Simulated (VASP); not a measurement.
Calculation: LDA (Ceperley-Alder, Perdew-Zunger), VASP's LDA PAW potentials (set 64) (plane waves; VASP).

A VASP calculation is set up with these files.

KPOINTS:
```
Automatic mesh
0
Gamma
14 14 14
0 0 0
```

### INCAR
```
# general
SYSTEM  =  Al
PREC    =  Accurate
ENCUT   =  400
LREAL   =  .False.
LASPH   =  .True.   # aspherical one-centre terms

# electronic loop
EDIFF   =  1E-8
NELM    =  100   # most electronic steps
ALGO    =  Normal   # blocked Davidson

# smearing
ISMEAR  =  1   # Methfessel-Paxton
SIGMA   =  0.1

# ions
IBRION  =  1   # quasi-Newton
NSW     =  30
ISIF    =  2
EDIFFG  =  -0.001   # ionic stop

# output
LWAVE   =  .False.
LCHARG  =  .False.
```

### POSCAR
```
Al
1
    0.0000000000     2.0163313952     2.0163313952
    2.0163313952     0.0000000000     2.0163313952
    2.0163313952     2.0163313952     0.0000000000
Al
1
Direct
  0.0000000000   0.0000000000   0.0000000000
```

POTCAR, in this order: Al (LDA.64 set). Program: vasp_std.

What VASP printed:

OUTCAR:
```
 ion  position               nearest neighbor table
   1  0.000  0.000  0.000-
  LATTYP: Found a face centered cubic cell.
 ALAT       =     4.0326627904
 Subroutine PRICEL returns:
 Original cell was already a primitive cell.
 Subroutine GETGRP returns: Found 48 space group operations
The static configuration has the point symmetry O_h .
The dynamic configuration has the point symmetry O_h .
 Subroutine INISYM returns: Found 48 space group operations
 Subroutine IBZKPT returns following result:
 Found    104 irreducible k-points:

 Following reciprocal coordinates:
            Coordinates               Weight
  0.000000  0.000000  0.000000      1.000000
  0.071429  0.000000  0.000000      8.000000
  0.142857  0.000000  0.000000      8.000000
  0.214286  0.000000  0.000000      8.000000
  0.285714  0.000000  0.000000      8.000000
  0.357143  0.000000  0.000000      8.000000
  0.428571  0.000000  0.000000      8.000000
  0.500000  0.000000  0.000000      4.000000
  0.071429  0.071429  0.000000      6.000000
  0.142857  0.071429  0.000000     24.000000
  0.214286  0.071429  0.000000     24.000000
  0.285714  0.071429  0.000000     24.000000
  0.357143  0.071429  0.000000     24.000000
  0.428571  0.071429  0.000000     24.000000
  0.500000  0.071429  0.000000     24.000000
 -0.428571  0.071429  0.000000     24.000000
 -0.357143  0.071429  0.000000     24.000000
 -0.285714  0.071429  0.000000     24.000000
 -0.214286  0.071429  0.000000     24.000000
 -0.142857  0.071429  0.000000     24.000000
 -0.071429  0.071429  0.000000     12.000000
  0.142857  0.142857  0.000000      6.000000
  0.214286  0.142857  0.000000     24.000000
  0.285714  0.142857  0.000000     24.000000
  0.357143  0.142857  0.000000     24.000000
...
```

OSZICAR:
```
       N       E                     dE             d eps       ncg     rms          rms(c)
DAV:   1    -0.265356666963E+01   -0.26536E+01   -0.76598E+02  1180   0.252E+02
DAV:   2    -0.419651519260E+01   -0.15429E+01   -0.14805E+01  1390   0.266E+01
DAV:   3    -0.420756285426E+01   -0.11048E-01   -0.11001E-01  1365   0.238E+00
DAV:   4    -0.420758772996E+01   -0.24876E-04   -0.24875E-04  1415   0.119E-01
DAV:   5    -0.420758780622E+01   -0.76258E-07   -0.76940E-07  1360   0.493E-03    0.138E+00
DAV:   6    -0.418964948722E+01    0.17938E-01   -0.27041E-03  1240   0.327E-01    0.776E-01
DAV:   7    -0.417807601199E+01    0.11573E-01   -0.67551E-03  1235   0.508E-01    0.161E-01
DAV:   8    -0.417805302533E+01    0.22987E-04   -0.32743E-05  1365   0.580E-02    0.141E-02
DAV:   9    -0.417805283523E+01    0.19010E-06   -0.22089E-07  1385   0.318E-03    0.124E-03
DAV:  10    -0.417805281764E+01    0.17597E-07   -0.37942E-09  1380   0.574E-04    0.344E-04
DAV:  11    -0.417805281866E+01   -0.10185E-08   -0.22696E-10   730   0.146E-04
   1 F= -.41780528E+01 E0= -.41781626E+01  d E =-.417805E+01
```

**OUTCAR**
```
------------------------ aborting loop because EDIFF is reached ----------------------------------------
  FORCE on cell =-STRESS in cart. coord.  units (eV):
  Direction    XX          YY          ZZ          XY          YZ          ZX
  --------------------------------------------------------------------------------------
  Total       -0.3151381     -0.3151381     -0.3151381      0.0000000     -0.0000000      0.0000000
  in kB      -30.7960990    -30.7960990    -30.7960990      0.0000000     -0.0000000      0.0000000
  external PRESSURE =     -30.7960990 kB  Pullay stress =       0.0000000 kB
  volume of cell :       16.40
      direct lattice vectors                 reciprocal lattice vectors
     0.000000000  2.016331395  2.016331395    -0.247975110  0.247975110  0.247975110
     2.016331395  0.000000000  2.016331395     0.247975110 -0.247975110  0.247975110
     2.016331395  2.016331395  0.000000000     0.247975110  0.247975110 -0.247975110
 POSITION                                       TOTAL-FORCE (eV/Angst)
 -----------------------------------------------------------------------------------
      0.00000      0.00000      0.00000        -0.000000     -0.000000     -0.000000
 -----------------------------------------------------------------------------------
    total drift:                                0.000000     -0.000000     -0.000000
  FREE ENERGIE OF THE ION-ELECTRON SYSTEM (eV)
  ---------------------------------------------------
  free  energy   TOTEN  =        -4.1780528187 eV

  energy  without entropy=       -4.1783820367  energy(sigma->0) =       -4.17816256

 reached required accuracy - stopping structural energy minimisation
```
(Selected blocks of OUTCAR.)

**OUTCAR**
```
 val. band max:        7.7690408068   @ k =  -0.2857   0.5000   0.2143

 cond. band min:       7.8281790554   @ k =  -0.3571   0.4286   0.2143


 Fermi energy:         7.8222715401

 k-point     1 :       0.0000    0.0000    0.0000
  band No.  band energies     occupation
      1      -3.2871      2.00000
      2      20.4632      0.00000
      3      20.4632      0.00000
      4      20.4632      0.00000
      5      21.8295      0.00000

 k-point     2 :       0.0714    0.0000    0.0000
  band No.  band energies     occupation
      1      -3.1482      2.00000
      2      18.3164      0.00000
      3      19.9826      0.00000
      4      19.9826      0.00000
      5      22.5194      0.00000

 k-point     3 :       0.1429    0.0000    0.0000
  band No.  band energies     occupation
      1      -2.7322      2.00000
      2      15.4402      0.00000
      3      19.3387      0.00000
      4      19.3387      0.00000
      5      22.5160      0.00000

 k-point     4 :       0.2143    0.0000    0.0000
  band No.  band energies     occupation
      1      -2.0417      2.00000
      2      12.6346      0.00000
      3      18.8693      0.00000
      4      18.8693      0.00000
      5      22.3127      0.00000

 k-point     5 :       0.2857    0.0000    0.0000
  band No.  band energies     occupation
      1      -1.0808      2.00000
      2       9.9970      0.00000
      3      18.6170      0.00000
      4      18.6170      0.00000
      5      21.9223      0.00000

 k-point     6 :       0.3571    0.0000    0.0000
  band No.  band energies     occupation
      1       0.1453      2.00000
      2       7.5624      2.00147
      3      18.5917      0.00000
      4      18.5917      0.00000
      5      20.8135      0.00000

 k-point     7 :       0.4286    0.0000    0.0000
  band No.  band energies     occupation
      1       1.6295      2.00000
      2       5.3499      2.00000
      3      18.7955      0.00000
...
```

The crystal is Al in the fcc structure, a metal: the space between the printed valence band maximum and conduction band minimum comes from the finite k-mesh and is no real gap. This cell is one point of a volume scan, at 1.04 of the reference volume. The start is the result of an earlier pass.
